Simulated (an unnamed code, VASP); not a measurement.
**PbO2 in two plane-wave programs**

One calculation is typed for both programs; each brings its own data sets. How far apart do they land? Of the first pair: The structure shown is the start of the unnamed-code relaxation below; VASP solves that cell, so the two are compared at the walk's first step.

Method: plane waves, with VASP 6.6.1 beside it; PBE, in the unnamed code.

## 1. The starting structure

The cell holds 3 atoms: 1 Pb and 2 O. Cell: a = 3.272 Å, b = 3.272 Å, c = 28.700 Å, α = 90.0°, β = 90.0°, γ = 120.0°. It derives from PbO2. Vacuum lies along c.

## 2. The unnamed code: relaxation, PBE

The unnamed code runs on its default PAW (the set named soft_2) files.

The two programs are compared at the cell with which this relaxation starts, whose forces are those of its first step.

input.yaml

```yaml
crystal:
  lattice:
    - [3.2725003306, 0.0, 0.0]
    - [-1.6362501653, 2.8340684201, 0.0]
    - [0.0, 0.0, 28.7]
  atoms:
    - { symbol: Pb, position: [0.3333333333, 0.6666666667, 0.3484320557] }
    - { symbol: O, position: [0.618232158, 0.300703834, 0.3933859536] }
    - { symbol: O, position: [0.7151011753, 0.3659628326, 0.3034781579] }
  periodic: [true, true, false]
kpoints:
  mp_grid: { grid: [18, 18, 1] }
hamiltonian:
  xc: pbe
scf:
  occupations: { method: methfessel_paxton, width: 0.15 }
output:
  forces: true
  stress: true
  eigenvalues: true
  write_density: true
  write_potential: true
  elf: true
  volumetric_format: npy
relax:
  adjacent_minimum: "off"
  f_tol: 0.002
  max_steps: 120
  cell: { stress_2d_tol: 0.005 }
```

On the command line:

```console
dft run input.yaml --threads 8 --pin off --max-ram 14336MiB --backend cpu --events-out ev --progress --plain --runs-dir out
```

Numbers of over 12 decimals in the logs are rounded to 6 here.

The program printed:

```text
Engine: dft, aarch64-unknown-linux-gnu
Pseudopotentials: kind: paw
Pseudopotential: Pb, paw, valence charge 14, recommended cutoff 420 eV (normal), Pb.paw
Pseudopotential: O, paw, valence charge 6, recommended cutoff 420 eV (normal), O.paw
Functional definition: PBE
  parameter kappa = 0.804
  parameter beta = 0.066725
  exchange = pbe_x(kappa = kappa, mu = beta*pi^2/3)
  correlation = pbe_c(beta = beta)
Crystal: 3 atoms, lattice volume = 266.178 Å³
Basis set: ecut = 420 eV, 5303 PW (Γ), exchange–correlation on 48×48×384 points (8 copies of the dense FFT grid, shifted against one another)
Bands: 17, of which v1, the nominal top of the filled ones, is band 13 counted from 1 (12 counted from 0)
Symmetry: 1 space group operations
Space group: P1 (ITA 1), of the structure as read, at distance tolerance 6.4e-5 Å
k-points: 164 of 324 (time reversal used)
Non-local potential: Pb, projectors of the file, l = 0: 2, l = 1: 2, l = 2: 2, l = 3: 2
Non-local potential: O, projectors of the file, l = 0: 2, l = 1: 2, l = 2: 1
PAW form: soft (Blöchl's): semilocal exchange-correlation on the pseudo side does not see the compensation charge
PAW one-centre angular grid: Pb, 590 points (default); XC on 64 Gauss nodes
PAW one-centre angular grid: O, 110 points (default); XC on 64 Gauss nodes
Initial density: superposition of atomic densities (neutral atoms: chi_scale 0, normalization atom), corrected by the library's trained network
Initial wavefunctions: pseudopotential atomic-orbital guess
Functional: x = pbe(κ = 0.804, μ = 0.219515), c = pbe(β = 0.066725)
SCF iter   1: F=—  HF=-13037.348931 eV  |F-HF|=—  |Δ(HF+E_count)|=         —  Δρ=3.09e-3  dr2=1.42e-2  ethr=1.77e-3  ⟨swp⟩=12.7  Hψ=27626  notcnv=0  defer=1
preconditioner: auto → LDOS  [insulator: Δε(μ)=0.206 eV  Ē_g=15.879 eV  σ=0.150 eV  W_gap=0.89  n_scr=16 (ndim 8)  ℏωp=11.6 eV  f_vac=0.809  D(μ)=1.35/eV (n_scr^D=8)  ε∞_Penn≈1.5  β→1.0]
SCF iter   2: F=—  HF=-13037.344961 eV  |F-HF|=—  |Δ(HF+E_count)|=   3.97e-3  S|Δr|=    0.00e0  Δρ=1.03e-3  dr2=1.37e-3  ethr=5.45e-5  ⟨swp⟩=3.6  Hψ=8666  notcnv=0
SCF iter   3: F=—  HF=-13037.344773 eV  |F-HF|=—  |Δ(HF+E_count)|=   1.87e-4  S|Δr|=    0.00e0  Δρ=1.92e-4  dr2=7.49e-5  ethr=5.27e-6  ⟨swp⟩=3.1  Hψ=6486  notcnv=0
SCF iter   4: F=—  HF=-13037.344782 eV  |F-HF|=—  |Δ(HF+E_count)|=   8.20e-6  S|Δr|=    0.00e0  Δρ=4.09e-5  dr2=4.74e-6  ethr=2.88e-7  ⟨swp⟩=3.6  Hψ=7054  notcnv=0
SCF iter   5: F=—  HF=-13037.344786 eV  |F-HF|=—  |Δ(HF+E_count)|=   4.06e-6  S|Δr|=    0.00e0  Δρ=1.78e-5  dr2=7.84e-7  ethr=1.82e-8  ⟨swp⟩=3.6  Hψ=6550  notcnv=0
SCF iter   6: F=—  HF=-13037.344788 eV  |F-HF|=—  |Δ(HF+E_count)|=   2.57e-6  S|Δr|=    0.00e0  Δρ=8.82e-6  dr2=2.80e-7  ethr=3.01e-9  ⟨swp⟩=3.7  Hψ=6210  notcnv=0
iter 7 did not close the SCF: its close was put off until two iterations running show no level that it waits for move by more than its bar (scf_convergence_deferred on its scf_iter line)
SCF iter   7: F=-13037.344790 eV  HF=-13037.344789 eV  |F-HF|=8.52e-7  |Δ(HF+E_count)|=   8.27e-7  S|Δr|=    0.00e0  Δρ=3.81e-6  dr2=6.20e-8  ethr=3.85e-10  ⟨swp⟩=23.7  Hψ=35464  notcnv=0
iter 8 did not close the SCF: its close was put off until two iterations running show no level that it waits for move by more than its bar (scf_convergence_deferred on its scf_iter line)
SCF iter   8: F=-13037.344790 eV  HF=-13037.344790 eV  |F-HF|=3.05e-7  |Δ(HF+E_count)|=   5.91e-7  S|Δr|=    0.00e0  Δρ=1.60e-6  dr2=9.66e-9  ethr=2.38e-10  ⟨swp⟩=14.0  Hψ=27920  notcnv=0
SCF iter   9: F=-13037.344790 eV  HF=-13037.344790 eV  |F-HF|=7.76e-8  |Δ(HF+E_count)|=   2.33e-7  S|Δr|=    0.00e0  Δρ=7.23e-7  dr2=1.92e-9  ethr=3.72e-11  ⟨swp⟩=12.5  Hψ=25737  notcnv=0
SCF 1 converged in 9 iterations: F = -13037.344790 eV  dr2 = 1.92e-9
  greatest PAW one-centre occupation: 0.985 electrons in one spin orbital (limit 2), on the Pb atom at site 0 (counted from 0), in its partial waves of l = 2
relax step   1: F+E_penalty+E_count = -13037.34479002 eV  Δ(F+E_penalty+E_count) = +0.000e0 eV  max|allowed force component| = 1.869e-1 eV/Å  Δτ_max = 0.0000 Å  P = +0.598 N/m  Ω = 266.178 Å³  fix = [c, alpha, beta]  reactions: c +0.000 N/m; alpha +0.000, beta +0.000 N/m/rad  (9 SCF iters, dr2 threshold 1.00e-7 eV, accepted)
[...]
relax step  20: F+E_penalty+E_count = -13038.43639777 eV  Δ(F+E_penalty+E_count) = +1.785e-5 eV  max|allowed force component| = 5.240e-4 eV/Å  Δτ_max = 0.0002 Å  P = +0.001 N/m  Ω = 289.702 Å³  energy of the carried Pulay correction = -1.814e-5 eV  fix = [c, alpha, beta]  reactions: c +0.000 N/m; alpha +0.000, beta +0.000 N/m/rad  (7 SCF iters, dr2 threshold 8.98e-11 eV, accepted)
[...]
relax step  21: F+E_penalty+E_count = -13038.43641148 eV  Δ(F+E_penalty+E_count) = -1.371e-5 eV  max|allowed force component| = 5.270e-4 eV/Å  Δτ_max = 0.0000 Å  P = +0.001 N/m  Ω = 289.702 Å³  fix = [c, alpha, beta]  reactions: c -0.000 N/m; alpha +0.000, beta +0.000 N/m/rad  stress off target by 1.03e-3 N/m on what of the cell is left free  SCF on the basis re-selected at this cell (its energy is not comparable with the rows above)  (8 SCF iters)
basis re-selected at this cell: Δ(F+E_penalty+E_count) = -1.371e-5 eV, ΔP = +0.000 N/m vs the last step (what re-selecting the basis moved, of the pressure what is left beyond the Pulay correction that the steps carried, after the strain that the cell walked since its last selection, with what the two solves' SCF thresholds leave and, on support functions, any second-order correction that the steps lacked; it is no m [...]
WARN: The output density's exchange-correlation potential varies sharply where the density is thin. Do not read a vacuum level from v_tot or v_xc, or from such a field of the output density. On a cell that repeats whose density bears no net charge and no dipole along the vacuum's axis use v_es (v_loc + v_h of the components); under efield.dipole_correction with no amplitude use v_es + v_field, which holds any externa [...]
SCF converged after 8 iterations
Stability not checked: this state was not tested for a lower state beside it, because cold or Methfessel-Paxton smearing, or corrected tetrahedra, fill the levels in a way that the test cannot read (fill_not_monotonic; see scf.lower_state_search)
Free energy (F): -13038.436411 eV
Harris-Foulkes:  -13038.436411 eV  (|F-HF|=2.91e-11)
Internal energy: -13038.436411 eV  (E = F + TS)
E sigma→0 (E₀):  -13038.436411 eV
Fermi energy:    -7.407043 eV
Step filling:    the computed levels leave a gap of 1.2822 eV = 8.5 smearing widths at the electron count; against every level under it full and every level over it empty, smearing changes F+E_penalty+E_count by +2.26e-8 meV and its σ→0 estimate by -1.91e-7 meV
--- Per-component energies (eV) ---
  E_band       = -449.313727
  E_kinetic    = 637.312712
  E_local      = -39023.053692  (includes V_loc(G=0)·N_el)
  E_nonlocal   = 451.102438
  E_hartree    = 19111.041635
  E_xc         = -363.144289
  E_vxc        = -314.660344  (∫ρ·V_xc dr)
  E_paw        = -10731.702154  (= ΣΔE_a)
  E_vpaw       = -422.102823  (= ΣTr[D̂ρ^β])
  E_aug_tail   = 0.004715  (compensation charges beyond the density's cutoff)
  E_ewald      = 16880.002223
  E_smearing   = 0.000000  (= −TS)
  E_closure    = -0.000000  (closes the sum)
  Σ components = -13038.436411   (vs F -13038.436411, Δ=0.00e0)
--- Forces (eV/Å), atoms counted from 1 ---
  atom   1  Pb    -0.00002395    -0.00002731    -0.00027222
  atom   2  O      0.00001165     0.00004218     0.00052701
  atom   3  O      0.00001230    -0.00001487    -0.00025484
  max |Σ_I F_I| component: 3.94e-8 eV/Å
--- 2D stress c σ (N/m, compression-positive) ---
        0.000897       0.000060      -0.000000
        0.000060       0.001003      -0.000000
       -0.000000      -0.000000       0.000000
  P = ½ c Tr σ = 0.0009 N/m
--- Band table (eV; the first three rows and the last of 164) ---
  k-point 0: bands = [... 9 lower, -9.2389, -8.6136, -8.4290, -8.4290, -6.8042, -2.9151, -0.3104, -0.1807]
  k-point 1: bands = [... 9 lower, -9.2847, -8.6732, -8.4227, -8.4217, -6.6910, -2.8085, -0.2774, -0.1261]
  k-point 2: bands = [... 9 lower, -9.4135, -8.7983, -8.4129, -8.4020, -6.3953, -2.5215, -0.1910, 0.0378]
  k-point 163: bands = [... 9 lower, -10.6008, -9.1745, -8.2411, -8.1158, -4.8388, -1.3703, 1.1533, 2.8070]
--- Relaxed structure (18 steps of the walk, 18 accepted, 3 SCFs on fresh bases) ---
  F+E_penalty+E_count = -13038.43641148 eV   max|allowed force component| = 5.270e-4 eV/Å   (the final SCF, on the basis selected at the relaxed cell)
  cell:  # Å, volume = 289.7016 Å³
    - [3.414047, -3.899423985245799e-6, 0]
    - [-1.707027, 2.956649, 0]
    - [0, 0, 28.7]
  atoms:
    - { symbol: Pb, position: [0.555556, 0.777778, 0.348432] }
    - { symbol: O, position: [0.222221, 0.111109, 0.385417] }
    - { symbol: O, position: [0.888889, 0.444445, 0.311446] }
```

It took 4.4 min on 8 threads of Arm Neoverse V2, shared host.

The column dr2 measures how far the density is from self-consistency, as an energy; F and HF (Harris–Foulkes) agree once it is small.

## 3. VASP: single point, PBE, start cell, pair 1

The same cell, functional, mesh and smearing now go to VASP, with its own data sets.

Lines of VASP's logs that name or quote its potential files are left out.

INCAR

```
SYSTEM = PbO2
PREC = Accurate
ENCUT = 520
EDIFF = 1E-06
NELM = 120
ISMEAR = 1
SIGMA = 0.15
LREAL = .FALSE.
ALGO = Normal
GGA = PE
NBANDS = 19
LORBIT = 11
LWAVE = .FALSE.
LCHARG = .FALSE.
ISIF = 2
LDIPOL = .TRUE.
IDIPOL = 3
DIPOL = 0.5 0.5 0.348
LVHAR = .TRUE.
LASPH = .TRUE.
GGA_COMPAT = .FALSE.
EFERMI = MIDGAP
NELMDL = -8
KPAR = 2
```

POSCAR

```
PbO2
1.0
    3.2725000000      0.0000000000      0.0000000000
   -1.6362500000      2.8340680000      0.0000000000
    0.0000000000      0.0000000000     28.7000000000
Pb O
1 2
Direct
    0.3333333921      0.6666667843      0.3484320557
    0.6182321109      0.3007037940      0.3933859582
    0.7151012812      0.3659629903      0.3034781533
```

KPOINTS

```
Automatic mesh
0
Gamma
18 18 1
0 0 0
```

The projector-augmented-wave data sets are Pb_d and O (PBE family, release 64).

On the command line:

```console
mpirun -np 2 vasp_std
```

The program printed:

```text
[banner, memory and clock lines left out]
running    2 mpi-ranks, on    1 nodes
 distrk:  each k-point on    1 cores,    2 groups
 distr:  one band on    1 cores,    1 groups

 POSCAR found type information on POSCAR PbO
 POSCAR found :  2 types and       3 ions
 LDA part: xc-table for (Slater+PW92), standard interpolation
 POSCAR, INCAR and KPOINTS ok, starting setup
 FFT: planning ... GRIDC
 FFT: planning ... GRID_SOFT
 FFT: planning ... GRID
 WAVECAR not read
 entering main loop
       N       E                     dE             d eps       ncg     rms          rms(c)
DAV:   1     0.275579741654E+03    0.27558E+03   -0.10619E+04  6640   0.105E+03
DAV:   2     0.222066215949E+02   -0.25337E+03   -0.24491E+03  8603   0.292E+02
DAV:   3    -0.158963259702E+02   -0.38103E+02   -0.37483E+02  7647   0.133E+02
DAV:   4    -0.172338400049E+02   -0.13375E+01   -0.13364E+01  8700   0.356E+01
DAV:   5    -0.172544880971E+02   -0.20648E-01   -0.25475E-01  7872   0.453E+00
DAV:   6    -0.172555386112E+02   -0.10505E-02   -0.10505E-02  9227   0.995E-01
DAV:   7    -0.172555669736E+02   -0.28362E-04   -0.28363E-04  8501   0.108E-01
DAV:   8    -0.172555676032E+02   -0.62961E-06   -0.62990E-06  8031   0.146E-02    0.915E+00
DAV:   9    -0.146473829118E+02    0.26082E+01   -0.15330E+01  9938   0.452E+01    0.365E+00
DAV:  10    -0.145758298489E+02    0.71553E-01   -0.90541E-01  6862   0.103E+01    0.198E+00
DAV:  11    -0.145579896258E+02    0.17840E-01   -0.34099E-01  8395   0.503E+00    0.759E-01
DAV:  12    -0.145483506618E+02    0.96390E-02   -0.37788E-02  9602   0.241E+00    0.219E-01
DAV:  13    -0.145494867430E+02   -0.11361E-02   -0.83950E-03  7709   0.609E-01    0.120E-01
DAV:  14    -0.145495443943E+02   -0.57651E-04   -0.23657E-03  9813   0.274E-01    0.653E-02
DAV:  15    -0.145496056350E+02   -0.61241E-04   -0.23694E-04  7107   0.107E-01    0.308E-02
DAV:  16    -0.145496813498E+02   -0.75715E-04   -0.48474E-05  8283   0.464E-02    0.140E-02
DAV:  17    -0.145498061019E+02   -0.12475E-03   -0.33379E-05  8139   0.331E-02    0.431E-03
DAV:  18    -0.145499419492E+02   -0.13585E-03   -0.29031E-05  8181   0.271E-02    0.662E-03
DAV:  19    -0.145499907310E+02   -0.48782E-04   -0.65377E-06  7015   0.164E-02    0.339E-03
DAV:  20    -0.145500066617E+02   -0.15931E-04   -0.19738E-06  6831   0.134E-02    0.144E-03
DAV:  21    -0.145500115003E+02   -0.48387E-05   -0.37164E-07  6697   0.456E-03    0.517E-04
DAV:  22    -0.145500127294E+02   -0.12291E-05   -0.42657E-08  6485   0.143E-03    0.323E-04
DAV:  23    -0.145500133454E+02   -0.61604E-06   -0.54188E-08  6500   0.212E-03
   1 F= -.14550013E+02 E0= -.14552233E+02  d E =0.665924E-02
```

[end of part 1 of 2]

[Lines on the potential files, build, host, timing and source positions are cut from VASP's logs without a mark.]

[Logs are printed without paths, hosts, clocks, repeated set-up lines and the standing remarks that a program may print on its own settings, such as how far it seeks lower states.]

[Hosts, paths, dates, database ids (printed as entryN), source tags and the programs' standing remarks are cut or masked in the printed files.]

[VASP runs that did not converge can be left out without a line of their own.]
